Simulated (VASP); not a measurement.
# Sr3La (Pm-3m) in VASP: single point with PBEsol

Aim: the single point of Sr3La with PBEsol.

Everything below comes from runs of VASP 6.6.1. Logs are shortened: lines on timing, memory, paths and dates and some standing lists are left out, and cuts for length are marked.

## 1. The cell of the first run

Symmetry: Pm-3m, No. 221, cubic system. Conventional cell: a = 5.728 Å, b = 5.728 Å, c = 5.728 Å, α = 90.00°, β = 90.00°, γ = 90.00°. La (site symmetry m-3m) has 12 Sr at 4.05 Å within 5.3 Å. Sr (site symmetry 4/mmm) has 4 La at 4.05 Å and 8 Sr at 4.05 Å within 5.3 Å.

## 2. Single point, PBEsol

INCAR reads:

```
PREC = Accurate
ENCUT = 500
EDIFF = 1E-6
ISMEAR = -1
SIGMA = 0.05
LREAL = F
LASPH = T
NELM = 200
ALGO = Normal
ISIF = 2
LWAVE = F
LCHARG = T
GGA = PS
LELF = T
LVHAR = T
NBANDS = 28
GGA_COMPAT = F
LMAXMIX = 6
```

KPOINTS reads:

```
regular mesh
0
Gamma
  4 4 4
```

POSCAR reads:

```
Sr3La
1.0
    5.7277278487      0.0000000000      0.0000000000
    0.0000000000      5.7277278487      0.0000000000
    0.0000000000      0.0000000000      5.7277278487
La Sr
1 3
Direct
    0.0000000000      0.0000000000      0.0000000000
    0.0000000000      0.5000000000      0.5000000000
    0.5000000000      0.0000000000      0.5000000000
    0.5000000000      0.5000000000      0.0000000000
```

Potentials or basis: VASP PAW PBE potentials, release 64 (La, Sr_sv).

Command:

```sh
> cat potpaw_PBE.64/La/POTCAR potpaw_PBE.64/Sr_sv/POTCAR > POTCAR
> mpirun -np 1 vasp_std > vasp.out
```

OUTCAR:

```text
PREC = Accurate
   ENCUT = 500
   EDIFF = 1E-6
   ISMEAR = -1
   LREAL = F
   LASPH = T
   NELM = 200
   ISIF = 2
   GGA = PS

 ion  position               nearest neighbor table
   1  0.000  0.000  0.000-   2 4.05   3 4.05   4 4.05   2 4.05   3 4.05   2 4.05   4 4.05   2 4.05
                             3 4.05   4 4.05   3 4.05   4 4.05
   2  0.000  0.500  0.500-   1 4.05   3 4.05   4 4.05   1 4.05   4 4.05   1 4.05   3 4.05   1 4.05
                             3 4.05   4 4.05   4 4.05   3 4.05
   3  0.500  0.000  0.500-   1 4.05   2 4.05   4 4.05   1 4.05   4 4.05   2 4.05   4 4.05   4 4.05
                             1 4.05   2 4.05   1 4.05   2 4.05
   4  0.500  0.500  0.000-   1 4.05   2 4.05   3 4.05   2 4.05   3 4.05   1 4.05   3 4.05   3 4.05
                             1 4.05   2 4.05   2 4.05   1 4.05

  LATTYP: Found a simple cubic cell.
 ALAT       =     5.7277278487

  Lattice vectors:

 A1 = (   5.7277278487,   0.0000000000,   0.0000000000)
 A2 = (   0.0000000000,   5.7277278487,   0.0000000000)
 A3 = (   0.0000000000,   0.0000000000,   5.7277278487)

Analysis of symmetry for initial positions (statically):
=====================================================================
 Subroutine PRICEL returns:
 Original cell was already a primitive cell.

 Routine SETGRP: Setting up the symmetry group for a
 simple cubic supercell.

 Subroutine GETGRP returns: Found 48 space group operations
 (whereof 48 operations were pure point group operations)
 out of a pool of 48 trial point group operations.

The static configuration has the point symmetry O_h .

Analysis of symmetry for dynamics (positions and initial velocities):
=====================================================================
 Subroutine PRICEL returns:
 Original cell was already a primitive cell.

 Routine SETGRP: Setting up the symmetry group for a
 simple cubic supercell.

 Subroutine GETGRP returns: Found 48 space group operations
 (whereof 48 operations were pure point group operations)
 out of a pool of 48 trial point group operations.

The dynamic configuration has the point symmetry O_h .

 Subroutine INISYM returns: Found 48 space group operations
 (whereof 48 operations are pure point group operations),
 and found     1 'primitive' translations

----------------------------------------------------------------------------------------

                                     Primitive cell

  volume of cell :     187.9088

  direct lattice vectors                    reciprocal lattice vectors
     5.727727849  0.000000000  0.000000000     0.174589301  0.000000000  0.000000000
     0.000000000  5.727727849  0.000000000     0.000000000  0.174589301  0.000000000
     0.000000000  0.000000000  5.727727849     0.000000000  0.000000000  0.174589301

  length of vectors
     5.727727849  5.727727849  5.727727849     0.174589301  0.174589301  0.174589301

  position of ions in fractional coordinates (direct lattice)
     0.000000000  0.000000000  0.000000000
     0.000000000  0.500000000  0.500000000
     0.500000000  0.000000000  0.500000000
     0.500000000  0.500000000  0.000000000

  ion indices of the primitive-cell ions
   primitive index   ion index
                 1           1
                 2           2
                 3           3
                 4           4

----------------------------------------------------------------------------------------

 KPOINTS: regular mesh

Automatic generation of k-mesh.
 Grid dimensions read from file:
 generate k-points for:    4    4    4

 Generating k-lattice:

  Cartesian coordinates                     Fractional coordinates (reciprocal lattice)
     0.043647325  0.000000000  0.000000000     0.250000000  0.000000000  0.000000000
     0.000000000  0.043647325  0.000000000     0.000000000  0.250000000  0.000000000
     0.000000000  0.000000000  0.043647325     0.000000000  0.000000000  0.250000000

  Length of vectors
     0.043647325  0.043647325  0.043647325

  Shift w.r.t. Gamma in fractional coordinates (k-lattice)
     0.000000000  0.000000000  0.000000000

 Subroutine IBZKPT returns following result:
 ===========================================

 Found     10 irreducible k-points:

 Following reciprocal coordinates:
            Coordinates               Weight
  0.000000  0.000000  0.000000      1.000000
  0.250000  0.000000  0.000000      6.000000
  0.500000  0.000000  0.000000      3.000000
  0.250000  0.250000  0.000000     12.000000
  0.500000  0.250000  0.000000     12.000000
  0.500000  0.500000  0.000000      3.000000
  0.250000  0.250000  0.250000      8.000000
  0.500000  0.250000  0.250000     12.000000
  0.500000  0.500000  0.250000      6.000000
  0.500000  0.500000  0.500000      1.000000
   k-points           NKPTS =     10   k-points in BZ     NKDIM =     10   number of bands    NBANDS=     28
   number of dos      NEDOS =    301   number of ions     NIONS =      4
   total plane-waves  NPLWV =  74088
   dimension x,y,z NGX =    42 NGY =   42 NGZ =   42
   dimension x,y,z NGXF=    84 NGYF=   84 NGZF=   84
   ions per type =               1   3
   NGX,Y,Z   is equivalent  to a cutoff of  12.19, 12.19, 12.19 a.u.
   NGXF,Y,Z  is equivalent  to a cutoff of  24.38, 24.38, 24.38 a.u.
 SYSTEM =  unknown system
   PREC   = accura    normal or accurate (medium, high low for compatibility)
   ISTART =      0    job   : 0-new  1-cont  2-samecut
   ICHARG =      2    charge: 1-file 2-atom 10-const
   ISPIN  =      1    spin polarized calculation?
   LNONCOLLINEAR =      F non collinear calculations
   LSORBIT =      F    spin-orbit coupling
   LASPH  =      T    aspherical Exc in radial PAW
   ENCUT  =  500.0 eV  36.75 Ry    6.06 a.u.  10.44 10.44 10.44*2*pi/ulx,y,z
   NELM   =    200;   NELMIN=  2; NELMDL= -5     # of ELM steps
   EDIFF  = 0.1E-05   stopping-criterion for ELM
   LREAL  =      F    real-space projection
   EDIFFG = 0.1E-04   stopping-criterion for IOM
   NSW    =      0    number of steps for IOM
   IBRION =     -1    ionic relax: 0-MD 1-quasi-New 2-CG
   NFREE  =      0    steps in history (QN), initial steepest desc. (CG)
   ISIF   =      2    stress and relaxation
   ISYM   =      2    0-nonsym 1-usesym 2-fastsym
   POTIM  = 0.5000    time-step for ionic-motion
   TEBEG  =    0.0;   TEEND  =   0.0 temperature during run
   PSTRESS=    0.0 pullay stress
   NELECT =      41.0000    total number of electrons
   NUPDOWN=      -1.0000    fix difference up-down
   EMIN   =  10.00;   EMAX   =-10.00  energy-range for DOS
   EFERMI =   0.00;   METHOD = LEGACY
   ISMEAR =    -1;   SIGMA  =   0.05  broadening in eV -4-tet -1-fermi 0-gaus
   EFERMI_NEDOS =   21; number of points for ismear=-14 and -15
   IALGO  =     38    algorithm
   IMIX   =      4    mixing-type and parameters
     AMIX     =   0.40;   BMIX     =  1.00
     AMIX_MAG =   1.60;   BMIX_MAG =  1.00
  volume/ion in A,a.u.               =      46.98       317.02
  Fermi-wavevector in a.u.,A,eV,Ry     =   0.985569  1.862456 13.215971  0.971346
  Thomas-Fermi vector in A             =   2.116886
   LORBIT       =      0    0 simple, 1 ext, 2 COOP (PROOUT), +10 PAW based schemes
   GGA     = PS    functional components
   LHFCALC =     F    Hartree Fock is set to
   AEXX    =    0.0000 exact exchange contribution
   IVDW    =     0    specifies the selected vdW correction
   LEPSILON=     F    determine dielectric tensor
   LRPA    =     F    only Hartree local field effects (RPA)
 non-spin polarized calculation
  energy-cutoff  :      500.00
  volume of cell :      187.91
 maximum number of plane-waves:      4801
 NGX is ok and might be reduce to    42
   NGX = 21   NGY = 21   NGZ = 21

 number of electron      41.0000004 magnetization

 Free energy of the ion-electron system (eV)
  ---------------------------------------------------
  ext. energy  EPLUGINS =         0.00000000
  ---------------------------------------------------
  free energy    TOTEN  =       -10.17936145 eV

  energy without entropy =      -10.10166990  energy(sigma->0) =      -10.14051567

 E-fermi :   2.8992     XC(G=0):  -8.1460

 val. band max:        2.8864545897   @ k =   0.2500   0.0000   0.0000
 cond. band min:       2.9048495498   @ k =   0.2500   0.0000   0.0000
 fundamental gap:      0.0183949601
 Fermi energy:         2.8992058697

 k-point     1 :       0.0000    0.0000    0.0000
  band No.  band energies     occupation
      1     -33.0925      2.00000
      2     -33.0627      2.00000
      3     -33.0627      2.00000
      4     -30.6846      2.00000
      5     -15.2558      2.00000
      6     -15.2558      2.00000
[... 20 lines left out ...]
     27       3.9177      0.00000
     28       3.9220      0.00000

 k-point     2 :       0.2500    0.0000    0.0000
  band No.  band energies     occupation
      1     -33.0887      2.00000
      2     -33.0665      2.00000
      3     -33.0627      2.00000
      4     -30.6847      2.00000
      5     -15.2326      2.00000
      6     -15.2326      2.00000
[... 20 lines left out ...]
     27       3.8749      0.00000
     28       3.8941      0.00000

 k-point     3 :       0.5000    0.0000    0.0000
  band No.  band energies     occupation
      1     -33.0824      2.00000
      2     -33.0726      2.00000
      3     -33.0626      2.00000
      4     -30.6847      2.00000
      5     -15.1994      2.00000
      6     -15.1994      2.00000
[... 20 lines left out ...]
     27       3.8052      0.00000
     28       3.9009      0.00000

 k-point     4 :       0.2500    0.2500    0.0000
  band No.  band energies     occupation
      1     -33.0853      2.00000
      2     -33.0676      2.00000
      3     -33.0648      2.00000
      4     -30.6847      2.00000
      5     -15.2385      2.00000
      6     -15.2101      2.00000
[... 20 lines left out ...]
     27       3.8632      0.00000
     28       3.8931      0.00000

 k-point     5 :       0.5000    0.2500    0.0000
  band No.  band energies     occupation
      1     -33.0795      2.00000
      2     -33.0726      2.00000
      3     -33.0655      2.00000
      4     -30.6847      2.00000
      5     -15.2251      2.00000
      6     -15.1768      2.00000
[... 20 lines left out ...]
     27       3.8843      0.00000
     28       3.8973      0.00000

 k-point     6 :       0.5000    0.5000    0.0000
  band No.  band energies     occupation
      1     -33.0725      2.00000
      2     -33.0725      2.00000
      3     -33.0725      2.00000
      4     -30.6847      2.00000
      5     -15.2413      2.00000
      6     -15.1996      2.00000
[... 20 lines left out ...]
     27       3.8279      0.00000
     28       3.9031      0.00000

 k-point     7 :       0.2500    0.2500    0.2500
  band No.  band energies     occupation
      1     -33.0825      2.00000
      2     -33.0676      2.00000
      3     -33.0676      2.00000
      4     -30.6847      2.00000
      5     -15.2678      2.00000
      6     -15.1840      2.00000
[... 20 lines left out ...]
     27       3.9033      0.00000
     28       3.9229      0.00000

 k-point     8 :       0.5000    0.2500    0.2500
  band No.  band energies     occupation
      1     -33.0774      2.00000
      2     -33.0725      2.00000
      3     -33.0675      2.00000
      4     -30.6847      2.00000
      5     -15.2761      2.00000
      6     -15.1902      2.00000
[... 20 lines left out ...]
     27       3.8967      0.00000
     28       3.9206      0.00000

 k-point     9 :       0.5000    0.5000    0.2500
  band No.  band energies     occupation
      1     -33.0725      2.00000
      2     -33.0725      2.00000
      3     -33.0725      2.00000
      4     -30.6846      2.00000
      5     -15.3014      2.00000
      6     -15.2184      2.00000
[... 20 lines left out ...]
     27       3.9317      0.00000
     28       3.9479      0.00000

 k-point    10 :       0.5000    0.5000    0.5000
  band No.  band energies     occupation
      1     -33.0724      2.00000
      2     -33.0724      2.00000
      3     -33.0724      2.00000
      4     -30.6845      2.00000
      5     -15.3390      2.00000
      6     -15.2364      2.00000
[... 20 lines left out ...]
     27       3.9492      0.00000
     28       4.0159      0.00000

------------------------ aborting loop because EDIFF is reached ----------------------------------------

  FORCE on cell =-STRESS in cart. coord.  units (eV):
  Direction    XX          YY          ZZ          XY          YZ          ZX
  --------------------------------------------------------------------------------------
  -------------------------------------------------------------------------------------
  Total       -0.1342052     -0.1342052     -0.1342052      0.0000000      0.0000000     -0.0000000
  in kB       -1.1442814     -1.1442814     -1.1442814      0.0000000      0.0000000     -0.0000000
  external PRESSURE =      -1.1442814 kB  Pullay stress =       0.0000000 kB

 VOLUME and BASIS-vectors are now :
 -----------------------------------------------------------------------------
  energy-cutoff  :      500.00
  volume of cell :      187.91
      direct lattice vectors                 reciprocal lattice vectors
     5.727727849  0.000000000  0.000000000     0.174589301  0.000000000  0.000000000
     0.000000000  5.727727849  0.000000000     0.000000000  0.174589301  0.000000000
     0.000000000  0.000000000  5.727727849     0.000000000  0.000000000  0.174589301

 POSITION                                       TOTAL-FORCE (eV/Angst)
 -----------------------------------------------------------------------------------
      0.00000      0.00000      0.00000         0.000000      0.000000      0.000000
      0.00000      2.86386      2.86386         0.000000      0.000000      0.000000
      2.86386      0.00000      2.86386         0.000000      0.000000      0.000000
      2.86386      2.86386      0.00000         0.000000      0.000000      0.000000
 -----------------------------------------------------------------------------------
    total drift:                                0.000000     -0.000000     -0.000000

  FREE ENERGIE OF THE ION-ELECTRON SYSTEM (eV)
  ---------------------------------------------------
  free  energy   TOTEN  =       -10.1793614483 eV

  energy  without entropy=      -10.1016699010  energy(sigma->0) =      -10.14051567
```

It took 84 s on 1 thread of Intel Xeon (Emerald Rapids), shared host; peak memory 0.28 GiB.

What came out:

```
Free energy            : -10.1794 eV
Pressure               : -0.1 GPa
Band gap on the k mesh : zero (an odd number of electrons rules out a gap without spin polarisation)
```

Levels at points of the mesh, in eV from the Fermi level:
```csv
k point,band 18,band 19,band 20,band 21,band 22,band 23
"(0.00, 0.00, 0.00)",-1.12,-1.12,-0.65,-0.18,-0.18,-0.18
"(0.50, 0.00, 0.00)",-2.21,-0.46,0.14,0.25,0.25,0.34
"(0.50, 0.50, 0.00)",-1.03,-0.99,-0.99,0.34,0.34,0.60
"(0.50, 0.50, 0.50)",-1.39,-1.39,-0.87,0.31,0.69,0.69
```

Caveat: the PAW data sets were made with another functional, which shifts forces and pressure a little; spin-orbit coupling is left out, which moves the levels of the heavy elements.
